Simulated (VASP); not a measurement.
Given:

```
ZrS2
1.0
    1.80108    -3.11957     0.00000
    1.80108     3.11957     0.00000
    0.00000     0.00000     5.62759
Zr S
1 2
Direct
  0.00000   0.00000   0.00000
  0.33333   0.66667   0.25737
  0.66667   0.33333   0.74263
```

All values below come from LDA (Ceperley-Alder, Perdew-Zunger), VASP's LDA PAW potentials (set 64) (plane waves; VASP). Settings: 400 eV cut-off, 16×16×9 Γ-centred mesh, Gaussian smearing of 0.010 eV, potentials Zr_sv S.

Q: Give the direction-averaged independent-particle dielectric function (no local fields, no excitons; a broadening of 0.1 eV leaves a tail below the gap, and fine structure carries the noise of the k-mesh).

A: 
```csv
ħω (eV),ε₁,ε₂
0.00,12.91,0.00
0.20,12.98,0.07
0.40,13.19,0.15
0.60,13.59,0.25
0.80,14.22,0.41
1.00,15.25,0.69
1.20,17.02,1.50
1.40,18.98,4.12
1.60,18.92,8.86
1.80,16.33,10.98
2.00,15.25,14.27
2.20,9.77,17.11
2.40,4.79,14.72
2.60,2.75,12.24
2.80,0.60,9.65
3.00,1.69,5.56
3.20,3.63,4.68
3.40,4.88,4.73
3.60,5.04,4.90
3.80,5.97,4.28
4.10,7.33,5.81
4.30,7.19,6.92
4.50,6.33,7.37
4.70,6.54,7.57
4.90,6.14,8.51
5.10,5.80,8.71
5.30,5.58,10.03
5.50,3.91,10.99
5.70,2.08,10.66
5.90,1.51,10.12
6.10,0.25,9.95
6.30,-0.94,8.91
6.50,-1.14,7.66
6.70,-1.33,6.78
6.90,-0.84,6.35
7.10,-1.19,5.67
7.30,-0.74,5.27
7.50,-0.57,5.02
7.70,-0.49,4.98
8.00,-0.28,5.11
```
ε₂ peaks at 2.2 eV (height 17.1), 5.6 eV (height 11.0); ε₁(0) averages 12.91, so the electronic refractive index below the gap tends to √12.91 = 3.59.

The compound is ZrS2 in the 1T layered structure. It was relaxed first, which changed the volume by -6 %.
